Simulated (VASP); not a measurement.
OSZICAR of a VASP run on C32HSi32:

File OSZICAR:
```
       N       E                     dE             d eps       ncg     rms          rms(c)
DAV:   1     0.133881070580E+04    0.13388E+04   -0.11400E+05   644   0.122E+03
DAV:   2    -0.406374422959E+03   -0.17452E+04   -0.16555E+04   846   0.267E+02
DAV:   3    -0.546760692044E+03   -0.14039E+03   -0.13844E+03   768   0.764E+01
DAV:   4    -0.550219686076E+03   -0.34590E+01   -0.34473E+01   760   0.136E+01
DAV:   5    -0.550317099568E+03   -0.97413E-01   -0.97198E-01   768   0.221E+00    0.485E+01
RMM:   6    -0.494686174600E+03    0.55631E+02   -0.16688E+02   644   0.222E+01    0.229E+01
RMM:   7    -0.494945646926E+03   -0.25947E+00   -0.62310E+01   644   0.149E+01    0.105E+01
RMM:   8    -0.494764559667E+03    0.18109E+00   -0.41714E+00   644   0.471E+00    0.645E+00
RMM:   9    -0.494641705180E+03    0.12285E+00   -0.28586E+00   644   0.326E+00    0.390E+00
RMM:  10    -0.494515578937E+03    0.12613E+00   -0.49079E-01   644   0.143E+00    0.177E+00
RMM:  11    -0.494428176825E+03    0.87402E-01   -0.14291E-01   644   0.684E-01    0.120E+00
RMM:  12    -0.494403817893E+03    0.24359E-01   -0.36140E-02   646   0.313E-01    0.582E-01
RMM:  13    -0.494410941486E+03   -0.71236E-02   -0.83376E-03   667   0.157E-01    0.889E-01
RMM:  14    -0.494405733893E+03    0.52076E-02   -0.21579E-03   660   0.873E-02    0.570E-01
RMM:  15    -0.494403077897E+03    0.26560E-02   -0.52058E-03   657   0.119E-01    0.187E-01
RMM:  16    -0.494403307018E+03   -0.22912E-03   -0.94295E-04   646   0.641E-02    0.211E-01
RMM:  17    -0.494403054046E+03    0.25297E-03   -0.39028E-04   646   0.338E-02    0.115E-01
RMM:  18    -0.494402969492E+03    0.84554E-04   -0.16026E-04   645   0.229E-02    0.605E-02
RMM:  19    -0.494402939611E+03    0.29881E-04   -0.19910E-05   400   0.978E-03    0.165E-02
RMM:  20    -0.494402938535E+03    0.10757E-05   -0.28784E-06   383   0.358E-03
   1 F= -.49440294E+03 E0= -.49435897E+03  d E =-.494403E+03  mag=     1.0000
       N       E                     dE             d eps       ncg     rms          rms(c)
DAV:   1    -0.494793975681E+03   -0.39104E+00   -0.10201E+02   680   0.257E+01    0.326E+00
RMM:   2    -0.494821580112E+03   -0.27604E-01   -0.20750E+00   644   0.351E+00    0.138E+00
RMM:   3    -0.494785598139E+03    0.35982E-01   -0.35898E-01   644   0.138E+00    0.675E-01
RMM:   4    -0.494786220328E+03   -0.62219E-03   -0.79478E-02   650   0.608E-01    0.338E-01
RMM:   5    -0.494787229830E+03   -0.10095E-02   -0.14167E-02   688   0.258E-01    0.150E-01
RMM:   6    -0.494787499900E+03   -0.27007E-03   -0.27056E-03   666   0.114E-01    0.592E-02
RMM:   7    -0.494787526601E+03   -0.26701E-04   -0.48784E-04   687   0.505E-02    0.297E-02
RMM:   8    -0.494787536988E+03   -0.10388E-04   -0.13200E-04   618   0.258E-02    0.108E-02
RMM:   9    -0.494787538653E+03   -0.16649E-05   -0.26339E-05   437   0.123E-02
   2 F= -.49478754E+03 E0= -.49475185E+03  d E =-.384600E+00  mag=     1.0000
       N       E                     dE             d eps       ncg     rms          rms(c)
DAV:   1    -0.494844938657E+03   -0.57402E-01   -0.72107E+00   688   0.683E+00    0.786E-01
RMM:   2    -0.494845752757E+03   -0.81410E-03   -0.12486E-01   644   0.868E-01    0.346E-01
RMM:   3    -0.494843386500E+03    0.23663E-02   -0.24589E-02   644   0.352E-01    0.125E-01
RMM:   4    -0.494843614860E+03   -0.22836E-03   -0.45527E-03   651   0.150E-01    0.647E-02
RMM:   5    -0.494843668480E+03   -0.53620E-04   -0.84364E-04   684   0.639E-02    0.340E-02
RMM:   6    -0.494843680111E+03   -0.11631E-04   -0.16509E-04   651   0.286E-02    0.116E-02
RMM:   7    -0.494843681839E+03   -0.17281E-05   -0.36432E-05   475   0.137E-02
   3 F= -.49484368E+03 E0= -.49480728E+03  d E =-.440743E+00  mag=     1.0000
       N       E                     dE             d eps       ncg     rms          rms(c)
DAV:   1    -0.494939824149E+03   -0.96144E-01   -0.11477E+01   678   0.884E+00    0.939E-01
RMM:   2    -0.494942949403E+03   -0.31253E-02   -0.18074E-01   644   0.107E+00    0.432E-01
RMM:   3    -0.494940365665E+03    0.25837E-02   -0.36316E-02   644   0.432E-01    0.173E-01
RMM:   4    -0.494940816179E+03   -0.45051E-03   -0.80781E-03   654   0.191E-01    0.858E-02
RMM:   5    -0.494940926358E+03   -0.11018E-03   -0.14651E-03   675   0.842E-02    0.440E-02
RMM:   6    -0.494940951531E+03   -0.25173E-04   -0.25866E-04   663   0.383E-02    0.197E-02
RMM:   7    -0.494940956683E+03   -0.51518E-05   -0.56436E-05   528   0.177E-02
   4 F= -.49494096E+03 E0= -.49490535E+03  d E =-.972748E-01  mag=     1.0000
       N       E                     dE             d eps       ncg     rms          rms(c)
DAV:   1    -0.494941042784E+03   -0.91253E-04   -0.88368E-03   760   0.245E-01    0.254E-02
RMM:   2    -0.494941047024E+03   -0.42398E-05   -0.14979E-04   644   0.307E-02    0.119E-02
RMM:   3    -0.494941046263E+03    0.76077E-06   -0.31855E-05   442   0.127E-02    0.530E-03
RMM:   4    -0.494941046657E+03   -0.39446E-06   -0.55152E-06   380   0.542E-03
   5 F= -.49494105E+03 E0= -.49490546E+03  d E =-.973648E-01  mag=     1.0000
       N       E                     dE             d eps       ncg     rms          rms(c)
DAV:   1    -0.494963060904E+03   -0.22015E-01   -0.27152E+00   644   0.436E+00    0.492E-01
RMM:   2    -0.494965522983E+03   -0.24621E-02   -0.68448E-02   644   0.663E-01    0.250E-01
RMM:   3    -0.494965004625E+03    0.51836E-03   -0.12004E-02   644   0.263E-01    0.109E-01
RMM:   4    -0.494965155406E+03   -0.15078E-03   -0.25651E-03   652   0.114E-01    0.514E-02
RMM:   5    -0.494965190562E+03   -0.35156E-04   -0.49348E-04   681   0.508E-02    0.220E-02
RMM:   6    -0.494965199526E+03   -0.89645E-05   -0.86504E-05   621   0.226E-02
   6 F= -.49496520E+03 E0= -.49493030E+03  d E =-.241529E-01  mag=     1.0000
       N       E                     dE             d eps       ncg     rms          rms(c)
DAV:   1    -0.494966062210E+03   -0.87165E-03   -0.69151E-02   728   0.695E-01    0.783E-02
RMM:   2    -0.494966118264E+03   -0.56054E-04   -0.17123E-03   644   0.105E-01    0.394E-02
RMM:   3    -0.494966102178E+03    0.16087E-04   -0.29403E-04   644   0.413E-02    0.168E-02
RMM:   4    -0.494966105519E+03   -0.33411E-05   -0.63061E-05   611   0.178E-02
   7 F= -.49496611E+03 E0= -.49493109E+03  d E =-.250589E-01  mag=     1.0000
       N       E                     dE             d eps       ncg     rms          rms(c)
DAV:   1    -0.494970905180E+03   -0.48030E-02   -0.55308E-01   660   0.196E+00    0.206E-01
RMM:   2    -0.494970949208E+03   -0.44027E-04   -0.83267E-03   644   0.227E-01    0.903E-02
RMM:   3    -0.494970820047E+03    0.12916E-03   -0.17313E-03   644   0.941E-02    0.336E-02
RMM:   4    -0.494970842626E+03   -0.22579E-04   -0.37037E-04   658   0.409E-02    0.175E-02
RMM:   5    -0.494970847330E+03   -0.47043E-05   -0.64596E-05   539   0.174E-02
   8 F= -.49497085E+03 E0= -.49493657E+03  d E =-.474181E-02  mag=     1.0000
       N       E                     dE             d eps       ncg     rms          rms(c)
DAV:   1    -0.494971014275E+03   -0.17165E-03   -0.26063E-02   744   0.426E-01    0.453E-02
RMM:   2    -0.494971018717E+03   -0.44413E-05   -0.41577E-04   644   0.506E-02    0.200E-02
RMM:   3    -0.494971014060E+03    0.46566E-05   -0.89762E-05   645   0.212E-02    0.802E-03
RMM:   4    -0.494971015226E+03   -0.11656E-05   -0.17890E-05   403   0.927E-03
   9 F= -.49497102E+03 E0= -.49493691E+03  d E =-.490971E-02  mag=     1.0000
       N       E                     dE             d eps       ncg     rms          rms(c)
DAV:   1    -0.494972845832E+03   -0.18318E-02   -0.17749E-01   652   0.113E+00    0.135E-01
RMM:   2    -0.494972840885E+03    0.49476E-05   -0.28285E-03   644   0.134E-01    0.619E-02
RMM:   3    -0.494972800530E+03    0.40354E-04   -0.61758E-04   649   0.560E-02    0.213E-02
RMM:   4    -0.494972812101E+03   -0.11571E-04   -0.13992E-04   685   0.241E-02    0.121E-02
RMM:   5    -0.494972813296E+03   -0.11944E-05   -0.17519E-05   399   0.101E-02
  10 F= -.49497281E+03 E0= -.49493984E+03  d E =-.179807E-02  mag=     1.0000
       N       E                     dE             d eps       ncg     rms          rms(c)
DAV:   1    -0.494972917034E+03   -0.10493E-03   -0.15334E-02   744   0.331E-01    0.397E-02
RMM:   2    -0.494972918274E+03   -0.12404E-05   -0.25552E-04   644   0.403E-02    0.182E-02
RMM:   3    -0.494972915493E+03    0.27810E-05   -0.56622E-05   580   0.169E-02    0.654E-03
RMM:   4    -0.494972916382E+03   -0.88885E-06   -0.10529E-05   389   0.721E-03
  11 F= -.49497292E+03 E0= -.49494030E+03  d E =-.190116E-02  mag=     1.0000
       N       E                     dE             d eps       ncg     rms          rms(c)
DAV:   1    -0.494973775764E+03   -0.86027E-03   -0.10728E-01   644   0.872E-01    0.123E-01
RMM:   2    -0.494973720179E+03    0.55585E-04   -0.17571E-03   644   0.106E-01    0.569E-02
RMM:   3    -0.494973679558E+03    0.40620E-04   -0.41723E-04   646   0.459E-02    0.152E-02
RMM:   4    -0.494973687842E+03   -0.82836E-05   -0.92625E-05   647   0.195E-02
  12 F= -.49497369E+03 E0= -.49494255E+03  d E =-.771460E-03  mag=     1.0000
```

Which electronic solver shows in the log?

It is blocked Davidson (ALGO = Normal, or the opening steps of other solvers) and then RMM-DIIS (ALGO = Fast or VeryFast). The INCAR had ALGO = Fast.

How was spin treated?

Collinear spin (ISPIN = 2): the summary line carries one mag value, 1.00 μB in the cell.

Can the final energy be trusted as converged?

The run converged. It stopped with EDIFF = 1E-5, NELM = 100, NSW = 60 and EDIFFG = -0.03 after 12 ionic steps (PBE GGA, plane waves, VASP's PBE PAW potentials (set 64)).  The cell is charged, with a uniform compensating background. The supercell is sampled at Γ alone, which is coarse: total energies, pressure and levels can be off, energies of defects by several tenths of an eV.

The cell is a supercell with a defect, built from SiC (zinc blende): H_i, charge +2. The spin is spread over the carbon atoms, with none on H, and the levels at the Fermi level are partly filled: holes sit in the host's valence band, so this is no localised +2 state of the defect. Only one starting site of H was relaxed here, and another may lie lower. The total moment is imposed (NUPDOWN), so this need not be the lowest spin state.
